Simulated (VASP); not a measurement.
Computed with PBE GGA, VASP's PBE PAW potentials (set 64) (plane waves; VASP).

Input for VASP

### INCAR
```
SYSTEM = Mg(100) slab
PREC = Normal
ENCUT = 400
EDIFF = 1E-6
NELM = 100
ALGO = Normal
LREAL = .FALSE.
LASPH = .TRUE.
ISMEAR = 1
SIGMA = 0.1
GGA = PE
LWAVE = .FALSE.
LCHARG = .FALSE.
NELMIN = 4
LDIPOL = .TRUE.
IDIPOL = 3
DIPOL = 0.5 0.5 0.5
LVHAR = .TRUE.
LORBIT = 11
```

### KPOINTS
```
Regular mesh
0
G
6 9 1
```

**POSCAR**
```
Mg(100) slab
1
    5.1134605730     0.0000000000     0.0000000000
    0.0000000000     3.2102946849     0.0000000000
    0.0000000000     0.0000000000    31.6825582601
Mg
12
Direct
  0.2500000000   0.5000000000   0.2930770692
  0.7500000000   0.0000000000   0.2674822122
  0.2500000000   0.0000000000   0.3816339447
  0.7500000000   0.5000000000   0.3555558714
  0.2500000000   0.5000000000   0.4698209217
  0.7500000000   0.0000000000   0.4427168763
  0.2500000000   0.0000000000   0.5572831237
  0.7500000000   0.5000000000   0.5301790783
  0.2500000000   0.5000000000   0.6444441286
  0.7500000000   0.0000000000   0.6183660553
  0.2500000000   0.0000000000   0.7325177878
  0.7500000000   0.5000000000   0.7069229308
```

POTCAR, in this order: Mg (PBE.64 set). Program: vasp_std. Read from the step before: WAVECAR.

**Question.** What does the run give for the energy per atom (σ→0), band gap (on the k-mesh)?

**Answer.** 
```
Property                                                    Result
------------------------  ----------------------------------------
energy per atom (σ→0)                               -1.393 eV/atom
band gap (on the k-mesh)  none (metal, semimetal or under 0.01 eV)
```

OSZICAR:
```
       N       E                     dE             d eps       ncg     rms          rms(c)
DAV:   1    -0.167117800543E+02   -0.16712E+02   -0.63114E-05   896   0.276E-02    0.701E-03
DAV:   2    -0.167118054882E+02   -0.25434E-04   -0.41172E-04   771   0.643E-02    0.119E-02
DAV:   3    -0.167117686080E+02    0.36880E-04   -0.17867E-04   885   0.425E-02    0.814E-04
DAV:   4    -0.167117686707E+02   -0.62698E-07   -0.28813E-06   809   0.763E-03
   1 F= -.16711769E+02 E0= -.16711681E+02  d E =-.263696E-03
```

The cell is a thin slab with vacuum, built from Mg (hcp): (100) face.
